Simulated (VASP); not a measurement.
VASP 6.6.1 run: BeS

INCAR

```
ENCUT = 520
ISIF = 2
NELM = 77
GGA = PS
NSW = 0
PREC = Accurate
LREAL = .FALSE.
IBRION = -1
SIGMA = 0.02
LASPH = .TRUE.
AMIX = 2
IMIX = 1
BMIX = 0.0001
LCHARG = .FALSE.
EDIFF = 1E-7
LWAVE = .FALSE.
NBANDS = 11
ISMEAR = -1
```

KPOINTS

```
KPOINTS created by Atomic Simulation Environment
0
Gamma
8 8 8
0 0 0
```

POSCAR

```
Be S
 1.0000000000000000
    -0.0071000000000000    2.4095000000000000    2.4582999999999999
     2.4701000000000000   -0.0561000000000000    2.5072999999999999
     2.4449999999999998    2.4333999999999998   -0.0310000000000000
 Be  S
   1   1
Cartesian
  2.5001870999999998  4.7535154999999998  2.4789309999999998
  1.2153923799999999  1.1981444200000000  1.2245938199999999
```

The recommended PBE PAW datasets give the neutral cell 8 valence electrons.

Command

```
mpirun -np 1 vasp_std
```

OSZICAR

```
N       E                     dE             d eps       ncg     rms          rms(c)
DAV:   1     0.201927188248E+02    0.20193E+02   -0.37554E+03  5720   0.619E+02
DAV:   2    -0.935882723578E+01   -0.29552E+02   -0.28238E+02  7541   0.114E+02
DAV:   3    -0.106326080072E+02   -0.12738E+01   -0.12714E+01  7422   0.240E+01
DAV:   4    -0.106404508540E+02   -0.78428E-02   -0.78415E-02  7042   0.218E+00
DAV:   5    -0.106405185088E+02   -0.67655E-04   -0.67654E-04  7542   0.198E-01    0.502E+00
DAV:   6    -0.109717489659E+02   -0.33123E+00   -0.39807E+00  6098   0.943E+00    0.431E+00
DAV:   7    -0.146199963478E+02   -0.36482E+01   -0.27525E+01  6132   0.224E+01    0.998E+00
DAV:   8    -0.387682288397E+02   -0.24148E+02   -0.22639E+02  5828   0.644E+01    0.507E+01
DAV:   9    -0.219248971396E+03   -0.18048E+03   -0.14128E+03  8367   0.156E+02    0.286E+02
DAV:  10    -0.107578708528E+04   -0.85654E+03   -0.72810E+03  7927   0.407E+02    0.647E+02
DAV:  11    -0.295536874369E+04   -0.18796E+04   -0.17548E+04 11431   0.642E+02    0.146E+03
DAV:  12    -0.581318945965E+04   -0.28578E+04   -0.27236E+04 10858   0.756E+02    0.228E+03
DAV:  13    -0.107479248572E+05   -0.49347E+04   -0.46628E+04 11440   0.131E+03    0.248E+03
DAV:  14    -0.161625230745E+05   -0.54146E+04   -0.52247E+04 11440   0.109E+03    0.270E+03
DAV:  15    -0.244902048384E+05   -0.83277E+04   -0.79578E+04 11440   0.168E+03    0.322E+03
DAV:  16    -0.333598992750E+05   -0.88697E+04   -0.85277E+04 11440   0.148E+03    0.376E+03
DAV:  17    -0.458719944566E+05   -0.12512E+05   -0.12134E+05 11432   0.214E+03    0.442E+03
DAV:  18    -0.592378972641E+05   -0.13366E+05   -0.12746E+05 11440   0.187E+03    0.512E+03
```

Standard output (part)

```
POSCAR found type information on POSCAR BeS
 POSCAR found :  2 types and       2 ions
 LDA part: xc-table for (Slater+PW92), standard interpolation
 POSCAR, INCAR and KPOINTS ok, starting setup
 WAVECAR not read
 entering main loop
|     EEEEEEE  RRRRRR   RRRRRR   OOOOOOO  RRRRRR      ###     ###     ###     |
|     E        R     R  R     R  O     O  R     R     ###     ###     ###     |
|     E        R     R  R     R  O     O  R     R     ###     ###     ###     |
|     EEEEE    RRRRRR   RRRRRR   O     O  RRRRRR       #       #       #      |
|     E        R    R   R    R   O     O  R    R      ###     ###     ###     |
|     EEEEEEE  R     R  R     R  OOOOOOO  R     R     ###     ###     ###     |
|     ERROR FEXCP: supplied Exchange-correletion table                        |
|      is too small, maximal index : 4099                                     |
|       ---->  I REFUSE TO CONTINUE WITH THIS SICK JOB ... BYE!!! <----       |
```

VASP stopped with an error.

Q: Find the fault in these files.

A: Mixing far too strong. VASP stopped with an error.

Time and hardware: the VASP run behind this (2 atoms in its input) lasted 51 s of wall time on one MPI rank of Intel Xeon 6975P-C. The host was shared with other jobs.
